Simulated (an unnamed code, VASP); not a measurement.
**TePb in two plane-wave programs**

One calculation is typed for both programs; each brings its own data sets. How far apart do they land? The cell is taken from a series of runs on this material, whose earlier steps may have relaxed, scaled, displaced or heated it; both programs get it as it stands.

Program: the unnamed code. Level of theory: plane waves, with VASP 6.6.1 beside it; HSE06. Results are calculated unless marked as measured.

## 1. The starting structure

It takes space group Fm-3m (No. 225, cubic). The conventional cell has a = 6.486 Å, b = 6.486 Å, c = 6.486 Å, α = 90.00°, β = 90.00°, γ = 90.00°. Nearest to Pb lie 6 Te at 3.24 Å. Te has 6 Pb at 3.24 Å nearest. Farther neighbours and most contacts between anions are not listed.

As a file:

```
Pb Te
1.0
     0.00000    3.24309    3.24309
     3.24309    0.00000    3.24309
     3.24309    3.24309    0.00000
Pb Te
1 1
Cartesian
  0.0000 0.0000 0.0000
  3.2431 3.2431 3.2431
```

## 2. VASP: single point, HSE06

With cell and atoms fixed, the geometry can't cause a difference; cores, projectors, grids and the points listed under the comparison can.

Lines of VASP's logs that name or quote its potential files are left out.

The run reads the wave functions of an earlier VASP run, which isn't shown here.

File INCAR:

```
SYSTEM = TePb
PREC = Accurate
ENCUT = 400
EDIFF = 1E-06
NELM = 100
ISMEAR = -1
SIGMA = 0.02
LREAL = .FALSE.
ALGO = Normal
LHFCALC = .TRUE.
AEXX = 0.25
GGA = PE
HFSCREEN = 0.208
LASPH = .TRUE.
NBANDS = 16
PRECFOCK = Fast
LORBIT = 11
LWAVE = .FALSE.
LCHARG = .FALSE.
KPAR = 8
ISIF = 2
```

File POSCAR:

```
TePb
1.0
    0.0000000000      3.2430929677      3.2430929677
    3.2430929677      0.0000000000      3.2430929677
    3.2430929677      3.2430929677      0.0000000000
Pb Te
1 1
Direct
    0.0000000000      0.0000000000      0.0000000000
    0.5000000000      0.5000000000      0.5000000000
```

File KPOINTS:

```
Automatic mesh
0
Gamma
5 5 5
0 0 0
```

The projector-augmented-wave data sets are Pb_d and Te (PBE family, release 64).

Run with:

```
mpirun -np 8 vasp_std
```

Numbers of over 12 decimals in the logs are rounded to 6 here.

Output:

```text
[banner, memory and clock lines left out]
running    8 mpi-ranks, on    1 nodes
 distrk:  each k-point on    1 cores,    8 groups
 distr:  one band on    1 cores,    1 groups

 POSCAR found type information on POSCAR PbTe
 POSCAR found :  2 types and       2 ions
|                                                                             |
|           W    W    AA    RRRRR   N    N  II  N    N   GGGG   !!!           |
|           W    W   A  A   R    R  NN   N  II  NN   N  G    G  !!!           |
|           W    W  A    A  R    R  N N  N  II  N N  N  G       !!!           |
|           W WW W  AAAAAA  RRRRR   N  N N  II  N  N N  G  GGG   !            |
|           WW  WW  A    A  R   R   N   NN  II  N   NN  G    G                |
|           W    W  A    A  R    R  N    N  II  N    N   GGGG   !!!           |
|                                                                             |
|     For optimal performance we recommend to set                             |
|       NCORE = 2 up to number-of-cores-per-socket                            |
|     NCORE specifies how many cores store one orbital (NPAR=cpu/NCORE).      |
|     This setting can greatly improve the performance of VASP for DFT.       |
|     The default, NCORE=1 might be grossly inefficient on modern             |
|     multi-core architectures or massively parallel machines. Do your        |
|     Unfortunately you need to use the default for GW and RPA                |
|     calculations (for HF NCORE is supported but not extensively tested      |
|     yet).                                                                   |
|                                                                             |

 LDA part: xc-table for (Slater+PW92), standard interpolation
 found WAVECAR, reading the header
 POSCAR, INCAR and KPOINTS ok, starting setup
 FFT: planning ... GRIDC
 FFT: planning ... GRID_SOFT
 FFT: planning ... GRID
 reading WAVECAR
 the WAVECAR file was read successfully
 initial charge from wavefunction
 entering main loop
       N       E                     dE             d eps       ncg     rms          rms(c)
DAV:   1    -0.897008354564E+01   -0.89701E+01   -0.11573E+00   320   0.994E+00    0.916E+00
DAV:   2    -0.897730667361E+01   -0.72231E-02   -0.35352E-02   360   0.131E+00    0.588E+00
DAV:   3    -0.897587150652E+01    0.14352E-02   -0.24782E-03   432   0.526E-01    0.361E+00
DAV:   4    -0.897554112266E+01    0.33038E-03   -0.68346E-04   352   0.238E-01    0.217E+00
DAV:   5    -0.897548211732E+01    0.59005E-04   -0.15504E-04   400   0.115E-01    0.132E+00
DAV:   6    -0.897546130990E+01    0.20807E-04   -0.17958E-05   360   0.493E-02    0.789E-01
DAV:   7    -0.897545496930E+01    0.63406E-05   -0.50520E-06   376   0.234E-02    0.471E-01
DAV:   8    -0.897545382690E+01    0.11424E-05   -0.19704E-06   352   0.114E-02    0.279E-01
DAV:   9    -0.897545461591E+01   -0.78901E-06   -0.57169E-07   184   0.606E-03
   1 F= -.89754546E+01 E0= -.89754546E+01  d E =-.247724E-10
```

Hardware: 8 MPI ranks of Intel Xeon Platinum 8488C (Sapphire Rapids), shared host.

OUTCAR, selected parts (step 2):

```text
ion  position               nearest neighbor table
   1  0.000  0.000  0.000-   2 3.24   2 3.24   2 3.24   2 3.24   2 3.24   2 3.24
   2  0.500  0.500  0.500-   1 3.24   1 3.24   1 3.24   1 3.24   1 3.24   1 3.24

  LATTYP: Found a face centered cubic cell.
 ALAT       =     6.4861859354

 Subroutine GETGRP returns: Found 48 space group operations
 (whereof 48 operations were pure point group operations)

The static configuration has the point symmetry O_h .

 Found     10 irreducible k-points:

   k-points           NKPTS =     10   k-points in BZ     NKDIM =    125   number of bands    NBANDS=     16

   dimension x,y,z NGX =    30 NGY =   30 NGZ =   30
   dimension x,y,z NGXF=    60 NGYF=   60 NGZF=   60

   ENCUT  =  400.0 eV  29.40 Ry    5.42 a.u.   7.48  7.48  7.48*2*pi/ulx,y,z

   NELECT =      20.0000    total number of electrons

 k-points in reciprocal lattice and weights: Automatic mesh
   0.00000000  0.00000000  0.00000000       0.008
   0.20000000  0.00000000  0.00000000       0.064
   0.40000000  0.00000000  0.00000000       0.064
   0.20000000  0.20000000  0.00000000       0.048
   0.40000000  0.20000000  0.00000000       0.192
  -0.40000000  0.20000000  0.00000000       0.192
  -0.20000000  0.20000000  0.00000000       0.096
   0.40000000  0.40000000  0.00000000       0.048
  -0.40000000  0.40000000  0.00000000       0.096
  -0.40000000  0.40000000  0.20000000       0.192

  exchange ACFDT corr.  =         0.00000000  see jH, gK, PRB 81, 115126

 average (electrostatic) potential at core
       1 -86.1015       2 -84.4706

 E-fermi :   5.4742

 k-point     1 :       0.0000    0.0000    0.0000
  band No.  band energies     occupation
    ...
      6      -7.9699      2.00000
      7      -0.7501      2.00000
      8       3.6668      2.00000
      9       3.6668      2.00000
     10       3.6668      2.00000
     11       9.9528      0.00000
     12       9.9528      0.00000
     13       9.9528      0.00000
     14      11.5987      0.00000
     15      11.5987      0.00000
    ...

 k-point     2 :       0.2000    0.0000    0.0000
  band No.  band energies     occupation
    ...
      6      -7.6012      2.00000
      7      -1.8961      2.00000
      8       3.7777      2.00000
      9       3.7777      2.00000
     10       4.2865      2.00000
     11       8.2798      0.00000
     12       8.5917      0.00000
     13       8.5917      0.00000
     14      11.5500      0.00000
     15      12.3637      0.00000
    ...

 k-point     3 :       0.4000    0.0000    0.0000
  band No.  band energies     occupation
    ...
      6      -6.6822      2.00000
      7      -3.7251      2.00000
      8       4.0615      2.00000
      9       4.0615      2.00000
     10       5.0358      2.00000
     11       6.6213      0.00000
     12       7.1150      0.00000
     13       7.1150      0.00000
     14      13.2385      0.00000
     15      14.3512      0.00000
    ...

  Total        0.1974596      0.1974596      0.1974596      0.0000000      0.0000000     -0.0000000
  in kB        4.6374640      4.6374640      4.6374640      0.0000000      0.0000000     -0.0000000
  external PRESSURE =       4.6374640 kB  Pullay stress =       0.0000000 kB

  energy-cutoff  :      400.00
  volume of cell :       68.22
      direct lattice vectors                 reciprocal lattice vectors
     0.000000000  3.243092968  3.243092968    -0.154173810  0.154173810  0.154173810
     3.243092968  0.000000000  3.243092968     0.154173810 -0.154173810  0.154173810
     3.243092968  3.243092968  0.000000000     0.154173810  0.154173810 -0.154173810

 POSITION                                       TOTAL-FORCE (eV/Angst)
 -----------------------------------------------------------------------------------
      0.00000      0.00000      0.00000         0.000000      0.000000      0.000000
      3.24309      3.24309      3.24309        -0.000000     -0.000000     -0.000000
 -----------------------------------------------------------------------------------
    total drift:                                0.000000     -0.000001      0.000000

  FREE ENERGIE OF THE ION-ELECTRON SYSTEM (eV)
  ---------------------------------------------------
  free  energy   TOTEN  =        -8.9754546159 eV

  energy  without entropy=       -8.9754546159  energy(sigma->0) =       -8.97545462

 total charge
# of ion       s       p       d       tot
------------------------------------------
    1        1.494   0.532   9.837  11.863
    2        1.333   2.153   0.016   3.503
--------------------------------------------------
tot          2.827   2.685   9.854  15.366

[... 3 further parts left out ...]
```

The k-mesh is coarse for exact exchange; levels may shift by about 0.1 eV on a finer one.

(Part 1 of 2 ends here.)

[Lines on the potential files, build, host, timing and source positions are cut from VASP's logs without a mark.]

[Logs are printed without paths, hosts, clocks, repeated set-up lines and the standing remarks that a program may print on its own settings, such as how far it seeks lower states.]

[Hosts, paths, dates, database ids (printed as entryN), source tags and the programs' standing remarks are cut or masked in the printed files.]

[VASP runs that did not converge can be left out without a line of their own.]
